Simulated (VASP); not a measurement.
A (110) film of Ge (diamond) is held to a substrate: the a axis is strained and b keeps its length, while the normal axis and the ions relax (no surfaces; a periodic cell). The unstrained cell, as relaxed on a 5×7×7 mesh, came out slightly tetragonal (cubic diamond has a = √2 b; here a is a little too short). The zero of strain is thus a little off, and part of the energy difference between compression and tension comes from that:

```yaml
crystal:
  lattice:
    - [5.61235, 0.00000, 0.00000]
    - [0.00000, 3.97679, 0.00000]
    - [0.00000, 0.00000, 3.97679]
  atoms:
    - { symbol: Ge, position: [0.00000, 0.00000, 0.00000] }
    - { symbol: Ge, position: [0.25000, 0.00000, 0.50000] }
    - { symbol: Ge, position: [0.50000, 0.50000, 0.50000] }
    - { symbol: Ge, position: [0.75000, 0.50000, 0.00000] }
```

Computed with LDA (Ceperley-Alder, Perdew-Zunger), VASP's LDA PAW potentials (set 64) (plane waves; VASP). The films relaxed at 500 eV, and energies and bands are at 400 eV on a 6×8×8 Γ-centred mesh. The normal strain counts from the bulk cell relaxed at the lower cut-off; gaps come from mesh and path in this cell's own zone, into which the crystal's zone is folded, and 0.00 means none. mBJ runs use the same cells.

```
strain along a (%)  strain along the normal (%)  E over the lowest row (meV/atom)  gap, LDA (eV)  gap, mBJ (eV)
------------------  ---------------------------  --------------------------------  -------------  -------------
-2                                          [?]                               [?]            [?]            [?]
-1                                        +0.43                               0.4           0.00           0.71
+1                                        -0.23                               0.0           0.00           0.73
+2                                          [?]                               [?]            [?]            [?]
```

What belongs in the gaps?

- -2, strain along the normal (%): +0.80
- -2, E over the lowest row (meV/atom): 2.8
- -2, gap, LDA (eV): 0.00
- -2, gap, mBJ (eV): 0.63
- +2, strain along the normal (%): -0.53
- +2, E over the lowest row (meV/atom): 1.9
- +2, gap, LDA (eV): 0.00
- +2, gap, mBJ (eV): 0.64

Runs of the series that failed, ran out of time, didn't relax or are held back are left out.

The compound is Ge in the diamond structure.
